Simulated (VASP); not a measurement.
OSZICAR of a VASP run on Bi (distorted a7 cell):

### OSZICAR
```
       N       E                     dE             d eps       ncg     rms          rms(c)
DAV:   1     0.260537649480E+03    0.26054E+03   -0.15086E+04  6568   0.194E+03
DAV:   2     0.123736196159E+02   -0.24816E+03   -0.24714E+03  6568   0.462E+02
DAV:   3    -0.712715266091E+01   -0.19501E+02   -0.19294E+02  8224   0.162E+02
DAV:   4    -0.767098271612E+01   -0.54383E+00   -0.52688E+00  8096   0.289E+01
DAV:   5    -0.768686087955E+01   -0.15878E-01   -0.15881E-01  9712   0.410E+00    0.112E+00
DAV:   6    -0.768196133234E+01    0.48995E-02   -0.10658E-02  9080   0.155E+00    0.673E-01
DAV:   7    -0.768046195922E+01    0.14994E-02   -0.12787E-02  8152   0.171E+00    0.104E-01
DAV:   8    -0.768064682777E+01   -0.18487E-03   -0.15712E-03  8064   0.606E-01    0.189E-02
DAV:   9    -0.768065488150E+01   -0.80537E-05   -0.72029E-05  9816   0.121E-01    0.107E-02
DAV:  10    -0.768065506891E+01   -0.18741E-06   -0.94970E-06  6496   0.299E-02
   1 F= -.76806551E+01 E0= -.76807065E+01  d E =0.154332E-03
```

Question: Which electronic solver shows in the log?

Answer: It is blocked Davidson (ALGO = Normal, or the opening steps of other solvers). The INCAR had ALGO = Normal.

Question: Can the final energy be trusted as converged?

Answer: Only in part. The electronic loop converged for the 16 bands given, but the highest band is occupied at some k-points, so the energy should be checked with more bands. The loop stopped with EDIFF = 1E-6, NELM = 100 (PBE GGA, plane waves, VASP's PBE PAW potentials (set 64)).

The crystal is Bi in a distorted a7 cell (monoclinic, C2/m, instead of rhombohedral), with forces of 0.66 eV/Å left on the atoms. The cell was not relaxed at this level. The run is one of a series of settings (NBANDS = 16 against the base run), some of them coarse on purpose. VASP warned that the highest band is occupied, so more bands are needed.
